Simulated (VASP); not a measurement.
Method: PBE GGA, VASP's PBE PAW potentials (set 64) (plane waves; VASP).

Input for VASP

### POSCAR
```
Al3Pt2
1.0
  4.2071400000   0.0000000000   0.0000000000
 -2.1035700000   3.6434900000   0.0000000000
  0.0000000000   0.0000000000   5.1889600000
Al Pt
3 2
Cart
  0.0000000000   0.0000000000   0.0000000000
 -0.0000021036   2.4289945478   3.3563749968
  2.1035721036   1.2144954522   1.8325850032
 -0.0000021036   2.4289945478   0.8620419248
  2.1035721036   1.2144954522   4.3269180752
```

KPOINTS:
```
Automatic
0
gamma
 8 8 6
0 0 0
```

### INCAR
```
! general
SYSTEM   =  Al3Pt2
PREC     =  Accurate
ENCUT    =  400
LREAL    =  .FALSE.   ! projection in real space or not
LASPH    =  .TRUE.   ! aspherical one-centre terms
NBANDS   =  16

! electronic loop
EDIFF    =  1E-6
NELM     =  100   ! most electronic steps
ALGO     =  Normal
LMAXMIX  =  6   ! l cut-off of mixed one-centre charges

! smearing
ISMEAR   =  1   ! Methfessel-Paxton
SIGMA    =  0.1   ! width (eV)

! functional
GGA      =  PE

! ions
ISIF     =  2   ! forces and stress, cell fixed

! output
LWAVE    =  .FALSE.
LCHARG   =  .FALSE.
```

POTCAR, in this order: Al Pt (PBE.64 set). Program: vasp_std.

What VASP printed:

**OUTCAR**
```
 ion  position               nearest neighbor table
   1  0.000  0.000  0.000-   4 2.58   5 2.58   4 2.58   5 2.58   5 2.58   4 2.58   2 3.04   3 3.04
                             2 3.04   3 3.04   2 3.04   3 3.04
   2  0.333  0.667  0.647-   4 2.49   5 2.62   5 2.62   5 2.62   4 2.69   3 2.87   3 2.87   3 2.87
                             1 3.04   1 3.04   1 3.04
   3  0.667  0.333  0.353-   5 2.49   4 2.62   4 2.62   4 2.62   5 2.69   2 2.87   2 2.87   2 2.87
                             1 3.04   1 3.04   1 3.04
   4  0.333  0.667  0.166-   2 2.49   1 2.58   1 2.58   1 2.58   3 2.62   3 2.62   3 2.62   2 2.69
                             5 2.98   5 2.98   5 2.98
   5  0.667  0.333  0.834-   3 2.49   1 2.58   1 2.58   1 2.58   2 2.62   2 2.62   2 2.62   3 2.69
                             4 2.98   4 2.98   4 2.98
  LATTYP: Found a hexagonal cell.
 ALAT       =     4.2071400000
 C/A-ratio  =     1.2333699378
 Subroutine PRICEL returns:
 Original cell was already a primitive cell.
 Subroutine GETGRP returns: Found 12 space group operations
The static configuration has the point symmetry D_3d.
The dynamic configuration has the point symmetry D_3d.
 Subroutine INISYM returns: Found 12 space group operations
 Subroutine IBZKPT returns following result:
 Found     50 irreducible k-points:

 Following reciprocal coordinates:
            Coordinates               Weight
  0.000000  0.000000  0.000000      1.000000
  0.125000  0.000000  0.000000      6.000000
  0.250000  0.000000  0.000000      6.000000
  0.375000  0.000000  0.000000      6.000000
  0.500000  0.000000  0.000000      3.000000
  0.125000  0.125000  0.000000      6.000000
  0.250000  0.125000  0.000000     12.000000
  0.375000  0.125000  0.000000     12.000000
  0.250000  0.250000  0.000000      6.000000
  0.375000  0.250000  0.000000      6.000000
  0.000000  0.000000  0.166667      2.000000
  0.125000  0.000000  0.166667      6.000000
  0.000000  0.125000  0.166667      6.000000
  0.250000  0.000000  0.166667      6.000000
  0.000000  0.250000  0.166667      6.000000
...
```

OSZICAR:
```
       N       E                     dE             d eps       ncg     rms          rms(c)
DAV:   1     0.109624438079E+03    0.10962E+03   -0.10886E+04  1624   0.124E+03
DAV:   2    -0.261977033106E+02   -0.13582E+03   -0.13377E+03  2160   0.238E+02
DAV:   3    -0.296920527004E+02   -0.34943E+01   -0.34146E+01  1984   0.408E+01
DAV:   4    -0.297403261253E+02   -0.48273E-01   -0.48110E-01  2120   0.480E+00
DAV:   5    -0.297407881407E+02   -0.46202E-03   -0.46200E-03  2000   0.492E-01    0.140E+01
DAV:   6    -0.286042745155E+02    0.11365E+01   -0.10007E+01  1712   0.241E+01    0.443E+00
DAV:   7    -0.284184082344E+02    0.18587E+00   -0.90193E-01  1640   0.711E+00    0.290E+00
DAV:   8    -0.283574151306E+02    0.60993E-01   -0.81957E-02  1976   0.252E+00    0.494E-01
DAV:   9    -0.283561570073E+02    0.12581E-02   -0.10879E-02  2064   0.832E-01    0.227E-01
DAV:  10    -0.283563667726E+02   -0.20977E-03   -0.13563E-03  1832   0.291E-01    0.413E-02
DAV:  11    -0.283563346346E+02    0.32138E-04   -0.15242E-04  1984   0.970E-02    0.134E-02
DAV:  12    -0.283563385128E+02   -0.38782E-05   -0.20801E-05  1856   0.329E-02    0.574E-03
DAV:  13    -0.283563373705E+02    0.11423E-05   -0.73865E-06  1784   0.204E-02    0.138E-03
DAV:  14    -0.283563374052E+02   -0.34722E-07   -0.18659E-07   872   0.344E-03
   1 F= -.28356337E+02 E0= -.28356912E+02  d E =0.172447E-02
```

OUTCAR:
```
------------------------ aborting loop because EDIFF is reached ----------------------------------------
  FORCE on cell =-STRESS in cart. coord.  units (eV):
  Direction    XX          YY          ZZ          XY          YZ          ZX
  --------------------------------------------------------------------------------------
  Total        1.8088771      1.8088770      1.9574724      0.0000000      0.0000000      0.0000000
  in kB       36.4363428     36.4363404     39.4295087      0.0000000      0.0000000      0.0000000
  external PRESSURE =      37.4340640 kB  Pullay stress =       0.0000000 kB
  volume of cell :       79.54
      direct lattice vectors                 reciprocal lattice vectors
     4.207140000  0.000000000  0.000000000     0.237691163  0.137231061  0.000000000
    -2.103570000  3.643490000  0.000000000     0.000000000  0.274462123  0.000000000
     0.000000000  0.000000000  5.188960000     0.000000000  0.000000000  0.192716845
 POSITION                                       TOTAL-FORCE (eV/Angst)
 -----------------------------------------------------------------------------------
      0.00000      0.00000      0.00000        -0.000000      0.000000     -0.000000
     -0.00000      2.42899      3.35637        -0.000000      0.000000     -0.040017
      2.10357      1.21450      1.83259         0.000000     -0.000000      0.040017
     -0.00000      2.42899      0.86204         0.000000      0.000000     -0.004396
      2.10357      1.21450      4.32692         0.000000     -0.000000      0.004396
 -----------------------------------------------------------------------------------
    total drift:                                0.000000     -0.000000      0.000000
  FREE ENERGIE OF THE ION-ELECTRON SYSTEM (eV)
  ---------------------------------------------------
  free  energy   TOTEN  =       -28.3563374052 eV

  energy  without entropy=      -28.3580618703  energy(sigma->0) =      -28.35691223
```
(Selected blocks of OUTCAR.)

The structure comes from a computed database's Al3Pt2 entry (P-3m1); how it stands against other phases isn't given here. The cell was not relaxed at this level. The run is one of a series of settings (NBANDS = 16 against the base run), some of them coarse on purpose. The electron count is odd and the run is not spin-polarised, which forces a metal.
